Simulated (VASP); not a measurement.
A convergence study with VASP on CuZn (CsCl type): one setting is varied, all else stays as given below, so the limit is that of these other settings. The cell's lengths are 1 % over those of the tabulated start and one atom is moved, so it is off equilibrium.

```xyz
2
Lattice="2.9795 0.0000 0.0000 0.0000 2.9795 0.0000 0.0000 0.0000 2.9795" Properties=species:S:1:pos:R:3 pbc="T T T"
Zn     1.4897     1.4897     1.4897
Cu     0.0606     0.0000     0.0000
```

All values below come from PBE GGA, VASP's PBE PAW potentials (set 64) (plane waves; VASP 6.6.1). The tightest run used: 1000 eV cut-off, 14×14×14 Γ-centred mesh, first-order Methfessel-Paxton smearing of 0.10 eV, potentials Zn Cu.

```json
[
 {"setting": "ENCUT = 150", "E (eV/atom)": "14.3298", "pressure (GPa)": "-1327.01", "largest force (eV/Å)": "0.307", "plane waves": "136"},
 {"setting": "ENCUT = 200", "E (eV/atom)": "-1.3012", "pressure (GPa)": "-191.00", "largest force (eV/Å)": "0.147", "plane waves": "178"},
 {"setting": "ENCUT = 250", "E (eV/atom)": "-2.4358", "pressure (GPa)": "-25.00", "largest force (eV/Å)": "0.256", "plane waves": "280"},
 {"setting": "ENCUT = 300", "E (eV/atom)": "-2.5040", "pressure (GPa)": "-2.54", "largest force (eV/Å)": "0.252", "plane waves": "322"},
 {"setting": "ENCUT = 350", "E (eV/atom)": "-2.5070", "pressure (GPa)": "-1.40", "largest force (eV/Å)": "0.253", "plane waves": "407"}
]
```

These are the cheaper rows. Estimate the results at ENCUT = 1000, and how far the last row shown lies from them.

| quantity | tightest run | last row shown is off by |
|---|---|---|
| E (eV/atom) | -2.5036 | -0.0034 |
| pressure (GPa) | -1.09 | -0.31 |
| largest force (eV/Å) | 0.255 | -0.002 |

Left out are rungs that failed or repeat a setting and relaxations that didn't move; long series are thinned to 24 rows.

The compound is CuZn in the CsCl type structure. The cell was not relaxed at this level, it is distorted from the ideal structure. The electron count is odd and the run is not spin-polarised, which forces a metal.
